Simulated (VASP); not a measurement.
RbBr (rock salt), at 0.96 of the tabulated volume:

```
CELL_PARAMETERS angstrom
      0.00000     3.39844     3.39844
      3.39844     0.00000     3.39844
      3.39844     3.39844     0.00000
ATOMIC_POSITIONS crystal
  Rb 0.00000 0.00000 0.00000
  Br 0.50000 0.50000 0.50000
```

The lowest empty band near Γ, direction [111], from PBE with spin-orbit coupling in VASP (PAW); its two spin partners are averaged. The gap over the points computed is 4.26 eV, and the next band on that side lies 2.85 eV away at the edge.

Numerical set-up: 400 eV cut-off, 8×8×8 Γ-centred mesh, Gaussian smearing of 0.050 eV, potentials Rb_sv Br.

```tsv
distance from the edge in k (1/Å)	distance in energy (meV)
0.018	3.4
0.025	6.5
0.035	12.8
0.050	26.0
0.070	50.6
```

Problem. Fit E(1 + αE) = ħ²k²/2m* (ħ²/2m0 = 3.810 eV Å²) and predict the row at 0.095 1/Å.

Solution. The rows don't resolve α, so a parabola serves: the electron mass is m* = 0.368 m0, and so 93.4 meV. The run gave 92.5 meV, -0.9 meV from the fit.

Left out are points under 3 meV from the edge, since the levels carry 0.1 meV, and points farther than half the way to the next band.

The compound is RbBr in the rock salt structure. The cell was not relaxed at this level.
